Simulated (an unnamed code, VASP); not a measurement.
# HfO2 in two plane-wave programs, part 3 of 3

Wanted: the spread between two codes on one cell, functional and k mesh. The cell is taken from a series of runs on this material, whose earlier steps may have relaxed, scaled, displaced or heated it; both programs get it as it stands.

VASP 6.6.1 and the unnamed code.

So far: The starting structure; the unnamed code: zone-centre phonons, PBE, pair 1; VASP: zone-centre phonons, PBE, pair 1; Side by side.

## Step 5: VASP: zone-centre phonons, PBE, pair 2

Level of this step: PBE; plane waves and PAW (Hf_pv, O) (VASP).

Second derivatives magnify differences that forces hide, and they need a tight electronic threshold.

Input file INCAR:

```
SYSTEM = HfO2
PREC = Accurate
ENCUT = 600
EDIFF = 1E-08
NELM = 120
ISMEAR = 0
SIGMA = 0.01
LREAL = .FALSE.
ALGO = Normal
GGA = PE
NBANDS = 17
LASPH = .TRUE.
LORBIT = 11
LWAVE = .FALSE.
LCHARG = .FALSE.
ISIF = 2
IBRION = 8
GGA_COMPAT = .FALSE.
EFERMI = MIDGAP
NELMDL = -8
KPAR = 2
```

Input file POSCAR:

```
HfO2
1.0
    3.1181450886      0.0000000000      0.0000000000
   -1.5590725443      2.8084085738      0.0000000000
    0.0000000000      0.0000000000     28.7000000000
Hf O
1 2
Direct
    0.3330113030      0.6660226061      0.3484320557
    0.6668276818      0.3336553637      0.3887514364
    0.6668276818      0.3336553637      0.3081126750
```

Input file KPOINTS:

```
Automatic mesh
0
Gamma
12 12 1
0 0 0
```

PAW data sets: Hf_pv and O (PBE family, release 64).

On the command line:

```sh
$ mpirun -np 2 vasp_std
```

Numbers of over 12 decimals in the logs are rounded to 6 here.

Log:

```text
[... set-up lines as in an earlier step ...]
 entering main loop
       N       E                     dE             d eps       ncg     rms          rms(c)
DAV:   1     0.150772846613E+03    0.15077E+03   -0.10756E+04  1806   0.107E+03
DAV:   2    -0.111713764850E+02   -0.16194E+03   -0.15472E+03  2033   0.220E+02
DAV:   3    -0.334444906759E+02   -0.22273E+02   -0.22199E+02  1764   0.853E+01
DAV:   4    -0.338674345295E+02   -0.42294E+00   -0.42148E+00  2226   0.128E+01
[...]
DAV:  28    -0.280625386065E+02   -0.23896E-07    0.31892E-10  1413   0.476E-05    0.254E-05
DAV:  29    -0.280625386207E+02   -0.14221E-07    0.38644E-10  1099   0.375E-05    0.421E-06
DAV:  30    -0.280625386283E+02   -0.75343E-08    0.43538E-10  1054   0.227E-05
   1 F= -.28062539E+02 E0= -.28062539E+02  d E =0.000000E+00
 Linear response reoptimize wavefunctions to high precision
DAV:   1    -0.280625386312E+02   -0.29818E-08    0.44919E-10  1427   0.179E-05
DAV:   2    -0.280625386313E+02   -0.41837E-10    0.44813E-10   938   0.283E-06
 Linear response DOF=           6
 Linear response progress:
[...]
RMM:  10    -0.361111664691E+00   -0.21165E-05   -0.55074E-09  2743   0.288E-04    0.292E-04
RMM:  11    -0.361112556967E+00   -0.89228E-06   -0.23539E-09  2607   0.152E-04    0.581E-05
RMM:  12    -0.361112566258E+00   -0.92906E-08   -0.23384E-09  2716   0.528E-05    0.586E-05
 first order change of Fermi-energy  -0.76006E+00
 force on displaced ion       2 direction 2 :  -0.000  -0.817   0.712
 Linear response progress:
  Degree of freedom:   6/  6
       N       E                     dE             d eps       ncg     rms          rms(c)
RMM:   1    -0.406134606590E+00   -0.40613E+00    0.26559E-01  3121   0.369E+00
RMM:   2    -0.398571877779E+00    0.75627E-02   -0.85512E-03  2151   0.607E-01    0.561E-01
RMM:   3    -0.399110957923E+00   -0.53908E-03   -0.14140E-03  2303   0.217E-01    0.411E-01
RMM:   4    -0.400593189512E+00   -0.14822E-02   -0.18398E-03  2434   0.239E-01    0.984E-02
[...]
RMM:  18    -0.399944945226E+00    0.61749E-07   -0.45442E-08  2760   0.871E-05    0.191E-05
RMM:  19    -0.399944907988E+00    0.37238E-07    0.10038E-08  2622   0.643E-05    0.253E-06
RMM:  20    -0.399944898183E+00    0.98050E-08    0.58832E-08  2548   0.258E-05    0.135E-06
 first order change of Fermi-energy  -0.25164E+01
 force on displaced ion       2 direction 3 :   0.000   0.733 -19.856
 Linear response finished
```

Hardware: 2 MPI ranks of Intel Xeon 6975P-C (Granite Rapids), shared host.

From OUTCAR (step 5):

```text
  Total       -2.0551828     -3.8971210     -0.4213941      0.0000000      0.0000000      0.0000000
  in kB      -13.1015457    -24.8436824     -2.6863370      0.0000000      0.0000000      0.0000000
  external PRESSURE =     -13.5438550 kB  Pullay stress =       0.0000000 kB

 POSITION                                       TOTAL-FORCE (eV/Angst)
 -----------------------------------------------------------------------------------
     -0.00000      1.87046     10.00000         0.000000     -0.019870      0.000000
      1.55907      0.93704     11.15717         0.000000      0.009935     -0.146437
      1.55907      0.93704      8.84283         0.000000      0.009935      0.146437
 -----------------------------------------------------------------------------------
    total drift:                                0.000001      0.000498     -0.000099

[... 1 part as in an earlier step ...]

[... 1 further part left out ...]
```

## Step 6: unnamed code: zone-centre phonons, PBE, pair 2

The same cell, functional and mesh now go to the unnamed code, which takes its cutoff from its data sets.

The cell is taken from a series of runs on this material, whose earlier steps may have relaxed, scaled, displaced or heated it; both programs get it as it stands.

Input file input.yaml:

```yaml
crystal:
  lattice:
    - [3.1181450886, 0.0, 0.0]
    - [-1.5590725443, 2.8084085738, 0.0]
    - [0.0, 0.0, 28.7]
  atoms:
    - { symbol: Hf, position: [0.333011303, 0.6660226061, 0.3484320557] }
    - { symbol: O, position: [0.6668276818, 0.3336553637, 0.3887514364] }
    - { symbol: O, position: [0.6668276818, 0.3336553637, 0.308112675] }
  periodic: [true, true, false]
kpoints:
  mp_grid: { grid: [12, 12, 1] }
hamiltonian:
  xc: pbe
  pseudopotentials: { kind: paw, paw: { folder: soft_1 } }
scf:
  occupations: { method: fixed }
output:
  eigenvalues: true
phonons:
  method: dfpt
```

On the command line:

```sh
$ dft run input.yaml --threads 4 --pin off --max-ram 16384MiB --backend cpu --events-out ev --progress --plain --runs-dir out
```

Log:

```text
[...]
Crystal: 3 atoms, lattice volume = 251.327 Å³
Basis set: ecut = 420 eV, 4927 PW (Γ), exchange–correlation on 48×48×384 points (8 copies of the dense FFT grid, shifted against one another)
Bands: 23, of which v1, the nominal top of the filled ones, is band 19 counted from 1 (18 counted from 0)
Symmetry: 4 space group operations
[...]
k-point 2: bands = [... 15 lower, -10.6759, -10.0981, -10.0293, -8.0155, -4.6998, -2.7674, -2.2473, -1.7559]
  k-point 42: bands = [... 15 lower, -11.0285, -10.0976, -9.8691, -8.0234, -6.0674, -2.5508, -1.5375, -0.4521]
[...]
ASR residual: 6.049e-5 → 0.000e0 eV/Å²; symmetrization residual: 3.933e-6 eV/Å²
[...]
ASR residual per site (eV/Å²): 2.22e-5 2.67e-5 6.05e-5
  Γ frequencies (cm⁻¹): -241.17 -228.75 0.00 0.00 0.00 327.86 338.99 514.15 679.27
[...]
[key lines of the parts left out:]
SCF converged after 13 iterations
Free energy (F): -16860.141399 eV
Fermi energy:    -7.940286 eV
```

It took 67 s on 4 threads of Arm Neoverse V2, shared host; peak memory 1.2 GiB.

## Step 7: Comparison

What differs besides the data sets and the points named for the pairs above, as far as they apply: the data sets hold 38 valence electrons in the unnamed code (on its PAW soft_1 files) and 22 in VASP. Total energies have different zeros and are not compared.

The two programs side by side:

```csv
quantity,unnamed code,VASP,difference
"optical mode 1 (imaginary, printed as negative) (cm⁻¹)",-241.2,-247.1,+5.9
"optical mode 2 (imaginary, printed as negative) (cm⁻¹)",-228.8,-234.2,+5.5
optical mode 3 (cm⁻¹),327.9,321.7,+1.91 %
optical mode 4 (cm⁻¹),339.0,333.4,+1.68 %
optical mode 5 (cm⁻¹),514.1,506.0,+1.62 %
optical mode 6 (cm⁻¹),679.3,677.4,+0.28 %
```

Modes are paired by rising frequency, not by their patterns, so a pair may set unlike modes beside each other; they are those without the splitting of longitudinal modes. Where the cell holds vacuum, a pressure given here is an average over it and none of the material.

## Step 8: Results

| Quantity | Value |
| --- | --- |
| r.m.s. difference of the optical zone-centre modes, each program's sorted by frequency (zone-centre phonons, PBE, pair 1) | 6.4 cm⁻¹ |
| difference in optical mode 3 (zone-centre phonons, PBE, pair 1) | +2.1 % |
| r.m.s. difference of the optical zone-centre modes, each program's sorted by frequency (zone-centre phonons, PBE, pair 2) | 5.8 cm⁻¹ |
| difference in optical mode 3 (zone-centre phonons, PBE, pair 2) | +1.9 % |

**Reading.** The r.m.s. difference of the optical zone-centre modes, each program's sorted by frequency is 6.4 cm⁻¹ (zone-centre phonons, PBE, pair 1). The data sets hold unlike numbers of valence electrons (38 in the unnamed code and 22 in VASP), so part of the differences may come from the potentials. Among the rows given in per cent, the largest difference of the zone-centre phonons, PBE, pair 1 pair is in optical mode 3, +2.1 %. Among the rows given in per cent, the largest difference of the zone-centre phonons, PBE, pair 2 pair is in optical mode 3, +1.9 %. How closely two codes agree says nothing of how well the functional describes the real material.

[Lines on the potential files, build, host, timing and source positions are cut from VASP's logs without a mark.]

[Logs are printed without paths, hosts, clocks, repeated set-up lines and the standing remarks that a program may print on its own settings, such as how far it seeks lower states.]

[Hosts, paths, dates, database ids (printed as entryN), source tags and the programs' standing remarks are cut or masked in the printed files.]

[VASP runs that did not converge can be left out without a line of their own.]
